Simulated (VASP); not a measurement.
Level of theory: modified Becke-Johnson potential (mBJ), VASP's PBE PAW potentials (set 64) (plane waves; VASP 6.6.1).

Input for VASP

**KPOINTS**
```
Automatic mesh
0
gamma
  6 6 6
0 0 0
```

File KPOINTS_OPT:
```
k-points along high-symmetry lines
11
Line-mode
Reciprocal
  0.000000   0.000000   0.000000 ! GAMMA
  0.000000   0.500000   0.000000 ! X

  0.000000   0.500000   0.000000 ! X
  0.500000   0.500000   0.000000 ! M

  0.500000   0.500000   0.000000 ! M
  0.000000   0.000000   0.000000 ! GAMMA

  0.000000   0.000000   0.000000 ! GAMMA
  0.500000   0.500000   0.500000 ! R

  0.500000   0.500000   0.500000 ! R
  0.000000   0.500000   0.000000 ! X

  0.500000   0.500000   0.500000 ! R
  0.500000   0.500000   0.000000 ! M
```

### POSCAR
```
TlCl
1
    3.8948864110     0.0000000000     0.0000000000
    0.0000000000     3.8948864110     0.0000000000
    0.0000000000     0.0000000000     3.8948864110
Tl Cl
1 1
Direct
  0.0000000000   0.0000000000   0.0000000000
  0.5000000000   0.5000000000   0.5000000000
```

### INCAR
```
# general
SYSTEM   =  TlCl
PREC     =  Accurate
ENCUT    =  520
LREAL    =  .FALSE.
LASPH    =  .TRUE.   # aspherical one-centre terms

# electronic loop
EDIFF    =  1E-6   # SCF stop (eV)
NELM     =  300
ALGO     =  Normal
IMIX     =  1
AMIX     =  0.1
LMAXMIX  =  4
LMIXTAU  =  .TRUE.

# smearing
ISMEAR   =  0   # Gaussian
SIGMA    =  0.05   # width (eV)

# functional
METAGGA  =  MBJ

# ions
ISIF     =  0

# output
LWAVE    =  .FALSE.
LCHARG   =  .FALSE.
```

POTCAR, in this order: Tl_d Cl (PBE.64 set). Program: vasp_std. Read from the step before: WAVECAR.

The resulting files:

**OSZICAR**
```
...
DAV: 216     0.115104426355E+04    0.16597E+01   -0.22223E+01   656   0.330E+01    0.142E+02
DAV: 217     0.114069806462E+04   -0.10346E+02   -0.24321E+02   560   0.199E+02    0.192E+02
DAV: 218     0.115291263796E+04    0.12215E+02   -0.57926E+01   560   0.733E+01    0.232E+01
DAV: 219     0.113075202827E+04   -0.22161E+02   -0.18165E+02   560   0.170E+02    0.207E+02
DAV: 220     0.115173254659E+04    0.20981E+02   -0.22549E+02   560   0.133E+02    0.112E+02
DAV: 221     0.115162952346E+04   -0.10302E+00   -0.70785E+01   656   0.505E+01    0.365E+01
DAV: 222     0.115294084827E+04    0.13113E+01   -0.18144E+01   650   0.288E+01    0.953E+01
DAV: 223     0.115213261259E+04   -0.80824E+00   -0.11290E+01   566   0.225E+01    0.136E+02
DAV: 224     0.115113966221E+04   -0.99295E+00   -0.52469E+00   620   0.138E+01    0.118E+02
DAV: 225     0.111110704783E+04   -0.40033E+02   -0.62326E+02   632   0.360E+02    0.190E+02
DAV: 226     0.114720401590E+04    0.36097E+02   -0.34516E+02   566   0.152E+02    0.353E+01
DAV: 227     0.114888813370E+04    0.16841E+01   -0.19291E+02   686   0.731E+01    0.105E+02
DAV: 228     0.115117721113E+04    0.22891E+01   -0.41681E+01   674   0.455E+01    0.106E+02
DAV: 229     0.115053612990E+04   -0.64108E+00   -0.19696E+01   572   0.273E+01    0.138E+02
DAV: 230     0.115067361328E+04    0.13748E+00   -0.18204E+01   602   0.314E+01    0.450E+01
DAV: 231     0.115084987454E+04    0.17626E+00   -0.54802E+00   590   0.159E+01    0.852E+01
DAV: 232     0.114816246600E+04   -0.26874E+01   -0.72847E+01   560   0.941E+01    0.132E+02
DAV: 233     0.115184271937E+04    0.36803E+01   -0.32551E+01   560   0.542E+01    0.472E+01
DAV: 234     0.115108621258E+04   -0.75651E+00   -0.35550E+00   644   0.151E+01    0.701E+01
DAV: 235     0.106488765097E+04   -0.86199E+02   -0.10365E+03   624   0.517E+02    0.175E+02
DAV: 236     0.113752822329E+04    0.72641E+02   -0.40780E+02   566   0.206E+02    0.205E+02
DAV: 237     0.114868329775E+04    0.11155E+02   -0.35380E+02   662   0.123E+02    0.979E+01
DAV: 238     0.114979554313E+04    0.11122E+01   -0.56478E+01   668   0.557E+01    0.113E+02
DAV: 239     0.111561863300E+04   -0.34177E+02   -0.62067E+02   560   0.374E+02    0.235E+02
DAV: 240     0.115028124279E+04    0.34663E+02   -0.28438E+02   560   0.147E+02    0.466E+01
DAV: 241     0.114964935815E+04   -0.63188E+00   -0.10683E+02   662   0.738E+01    0.111E+02
DAV: 242     0.115194512742E+04    0.22958E+01   -0.53459E+01   644   0.575E+01    0.124E+02
DAV: 243     0.115185728289E+04   -0.87845E-01   -0.11384E+01   572   0.191E+01    0.961E+01
DAV: 244     0.114979048160E+04   -0.20668E+01   -0.10982E+01   602   0.241E+01    0.132E+02
DAV: 245     0.115160067087E+04    0.18102E+01   -0.89470E+00   584   0.263E+01    0.513E+01
DAV: 246     0.115111997401E+04   -0.48070E+00   -0.23683E+00   572   0.119E+01    0.859E+01
DAV: 247     0.115047445348E+04   -0.64552E+00   -0.30096E+01   560   0.544E+01    0.778E+01
DAV: 248     0.115105766054E+04    0.58321E+00   -0.24219E+01   560   0.436E+01    0.935E+01
DAV: 249     0.115117989330E+04    0.12223E+00   -0.16689E+01   560   0.378E+01    0.371E+01
DAV: 250     0.114991582658E+04   -0.12641E+01   -0.86990E+00   560   0.316E+01    0.880E+01
DAV: 251     0.115159168599E+04    0.16759E+01   -0.30276E+01   560   0.503E+01    0.760E+01
DAV: 252     0.114086989295E+04   -0.10722E+02   -0.16769E+02   560   0.157E+02    0.212E+02
DAV: 253     0.114929104074E+04    0.84211E+01   -0.16730E+01   566   0.313E+01    0.118E+02
DAV: 254     0.115149793649E+04    0.22069E+01   -0.72024E+01   560   0.808E+01    0.115E+02
DAV: 255     0.115025256034E+04   -0.12454E+01   -0.78173E+01   560   0.891E+01    0.135E+02
DAV: 256     0.115158244318E+04    0.13299E+01   -0.60823E+01   560   0.674E+01    0.139E+02
DAV: 257     0.115234965928E+04    0.76722E+00   -0.22757E+01   578   0.415E+01    0.795E+00
DAV: 258     0.115251602063E+04    0.16636E+00   -0.27097E+00   566   0.964E+00    0.122E+01
DAV: 259     0.115273666730E+04    0.22065E+00   -0.16009E+00   596   0.786E+00    0.583E+00
DAV: 260     0.115254791067E+04   -0.18876E+00   -0.11184E+00   584   0.887E+00    0.244E+01
DAV: 261     0.115102128226E+04   -0.15266E+01   -0.10811E+01   560   0.364E+01    0.102E+02
DAV: 262     0.115162611396E+04    0.60483E+00   -0.55607E+01   560   0.676E+01    0.137E+02
DAV: 263     0.115253756787E+04    0.91145E+00   -0.18937E+01   590   0.382E+01    0.163E+00
DAV: 264     0.115274153661E+04    0.20397E+00   -0.13064E+00   590   0.759E+00    0.212E+01
DAV: 265     0.115273452913E+04   -0.70075E-02   -0.80205E-01   560   0.521E+00    0.261E+01
DAV: 266     0.115249349991E+04   -0.24103E+00   -0.85173E-01   590   0.809E+00    0.421E+01
DAV: 267     0.115218641545E+04   -0.30708E+00   -0.11033E+00   566   0.956E+00    0.683E+01
DAV: 268     0.115153888150E+04   -0.64753E+00   -0.14380E+00   560   0.106E+01    0.927E+01
DAV: 269     0.115187735555E+04    0.33847E+00   -0.13789E+01   560   0.342E+01    0.232E+01
DAV: 270     0.115160920453E+04   -0.26815E+00   -0.22215E+00   620   0.153E+01    0.488E+01
DAV: 271     0.111095722294E+04   -0.40652E+02   -0.29963E+02   612   0.239E+02    0.112E+02
DAV: 272     0.114604902946E+04    0.35092E+02   -0.39669E+02   560   0.163E+02    0.227E+01
DAV: 273     0.114864572998E+04    0.25967E+01   -0.17320E+02   692   0.681E+01    0.103E+02
DAV: 274     0.115158429248E+04    0.29386E+01   -0.41530E+01   662   0.519E+01    0.557E+01
DAV: 275     0.115105062012E+04   -0.53367E+00   -0.13029E+01   572   0.227E+01    0.813E+01
DAV: 276     0.115118478066E+04    0.13416E+00   -0.18483E+01   608   0.347E+01    0.280E+01
DAV: 277     0.115156236073E+04    0.37758E+00   -0.39701E+00   608   0.153E+01    0.296E+01
DAV: 278     0.115081360124E+04   -0.74876E+00   -0.72366E+00   566   0.280E+01    0.854E+01
DAV: 279     0.115148938636E+04    0.67579E+00   -0.28199E+01   560   0.493E+01    0.770E+01
DAV: 280     0.115101361148E+04   -0.47577E+00   -0.30615E+01   572   0.540E+01    0.817E+01
DAV: 281     0.115144484221E+04    0.43123E+00   -0.25888E+01   560   0.446E+01    0.902E+01
DAV: 282     0.115170058519E+04    0.25574E+00   -0.15034E+01   560   0.349E+01    0.320E+01
DAV: 283     0.115140523649E+04   -0.29535E+00   -0.29486E+00   560   0.168E+01    0.556E+01
DAV: 284     0.107432750289E+04   -0.77078E+02   -0.59724E+02   618   0.361E+02    0.139E+02
DAV: 285     0.113988414387E+04    0.65557E+02   -0.54240E+02   572   0.186E+02    0.212E+02
DAV: 286     0.115082070582E+04    0.10937E+02   -0.31807E+02   680   0.922E+01    0.123E+01
DAV: 287     0.115143666937E+04    0.61596E+00   -0.58101E+01   680   0.735E+01    0.985E+01
DAV: 288     0.115026194146E+04   -0.11747E+01   -0.26036E+01   572   0.311E+01    0.120E+02
DAV: 289     0.115076591039E+04    0.50397E+00   -0.21569E+01   626   0.315E+01    0.403E+01
DAV: 290     0.115078759686E+04    0.21686E-01   -0.70169E+00   614   0.180E+01    0.823E+01
DAV: 291     0.115139650842E+04    0.60891E+00   -0.18545E+01   560   0.394E+01    0.420E+01
DAV: 292     0.115062324258E+04   -0.77327E+00   -0.47604E+00   578   0.206E+01    0.759E+01
DAV: 293     0.115120497106E+04    0.58173E+00   -0.25370E+01   560   0.451E+01    0.832E+01
DAV: 294     0.115129721475E+04    0.92244E-01   -0.18769E+01   560   0.405E+01    0.507E+01
DAV: 295     0.114874026234E+04   -0.25570E+01   -0.16917E+01   560   0.459E+01    0.119E+02
DAV: 296     0.115210159595E+04    0.33613E+01   -0.36094E+01   560   0.557E+01    0.465E+01
DAV: 297     0.115128499531E+04   -0.81660E+00   -0.50374E+00   632   0.174E+01    0.717E+01
DAV: 298     0.114892172690E+04   -0.23633E+01   -0.67111E+01   566   0.878E+01    0.142E+02
DAV: 299     0.115214205400E+04    0.32203E+01   -0.36916E+01   560   0.549E+01    0.543E+01
DAV: 300     0.115129612725E+04   -0.84593E+00   -0.55896E+00   632   0.189E+01
   1 F= 0.11512961E+04 E0= 0.11512961E+04  d E =-.205669E-15
       N       E                     dE             ncg
       N       E                     dE             ncg
       N       E                     dE             ncg
       N       E                     dE             ncg
```

### OUTCAR
```
------------------------ aborting loop EDIFF was not reached (unconverged)  ----------------------------
  volume of cell :       59.09
      direct lattice vectors                 reciprocal lattice vectors
     3.894886411  0.000000000  0.000000000     0.256746897  0.000000000  0.000000000
     0.000000000  3.894886411  0.000000000     0.000000000  0.256746897  0.000000000
     0.000000000  0.000000000  3.894886411     0.000000000  0.000000000  0.256746897
  FREE ENERGIE OF THE ION-ELECTRON SYSTEM (eV)
  ---------------------------------------------------
  free  energy   TOTEN  =      1151.2961272467 eV

  energy  without entropy=     1151.2961272467  energy(sigma->0) =     1151.29612725

     CMBJ =    1.0000

     CMBJA=   -0.0120

     CMBJB=    1.0230

     CMBJE=    0.5000

    CMBJ =    2.0000
```
(Selected blocks of OUTCAR.)

### stdout
```
...
DAV: 290     0.115078759686E+04    0.21686E-01   -0.70169E+00   614   0.180E+01    0.823E+01
DAV: 291     0.115139650842E+04    0.60891E+00   -0.18545E+01   560   0.394E+01    0.420E+01
DAV: 292     0.115062324258E+04   -0.77327E+00   -0.47604E+00   578   0.206E+01    0.759E+01
DAV: 293     0.115120497106E+04    0.58173E+00   -0.25370E+01   560   0.451E+01    0.832E+01
DAV: 294     0.115129721475E+04    0.92244E-01   -0.18769E+01   560   0.405E+01    0.507E+01
DAV: 295     0.114874026234E+04   -0.25570E+01   -0.16917E+01   560   0.459E+01    0.119E+02
DAV: 296     0.115210159595E+04    0.33613E+01   -0.36094E+01   560   0.557E+01    0.465E+01
DAV: 297     0.115128499531E+04   -0.81660E+00   -0.50374E+00   632   0.174E+01    0.717E+01
DAV: 298     0.114892172690E+04   -0.23633E+01   -0.67111E+01   566   0.878E+01    0.142E+02
DAV: 299     0.115214205400E+04    0.32203E+01   -0.36916E+01   560   0.549E+01    0.543E+01
DAV: 300     0.115129612725E+04   -0.84593E+00   -0.55896E+00   632   0.189E+01

 -----------------------------------------------------------------------------
|                                                                             |
|           W    W    AA    RRRRR   N    N  II  N    N   GGGG   !!!           |
|           W    W   A  A   R    R  NN   N  II  NN   N  G    G  !!!           |
|           W    W  A    A  R    R  N N  N  II  N N  N  G       !!!           |
|           W WW W  AAAAAA  RRRRR   N  N N  II  N  N N  G  GGG   !            |
|           WW  WW  A    A  R   R   N   NN  II  N   NN  G    G                |
|           W    W  A    A  R    R  N    N  II  N    N   GGGG   !!!           |
|                                                                             |
|     The electronic self-consistency was not achieved in the given           |
|     number of steps (NELM). The forces and other quantities evaluated       |
|     might not be reliable so examine the results carefully. If you find     |
|     spurious results, we suggest increasing NELM, if you were close to      |
|     convergence or switching to a different ALGO or adjusting the           |
|     density mixing parameters otherwise.                                    |
|                                                                             |
 -----------------------------------------------------------------------------

   1 F= 0.11512961E+04 E0= 0.11512961E+04  d E =-.205669E-15
 Start KPOINTS_OPT (optional k-point list driver)
k-point batch [1-20\66]
       N       E                     dE             ncg
k-point batch [21-40\66]
       N       E                     dE             ncg
k-point batch [41-60\66]
       N       E                     dE             ncg
k-point batch [61-66\66]
       N       E                     dE             ncg
```

The run did not converge; its last values are not results.

mBJ is a potential without an energy functional, so only the levels of a converged run would count, and here not even those do.

The compound is TlCl in the CsCl type structure. It was relaxed first. The cell's shape comes from a PBE relaxation.
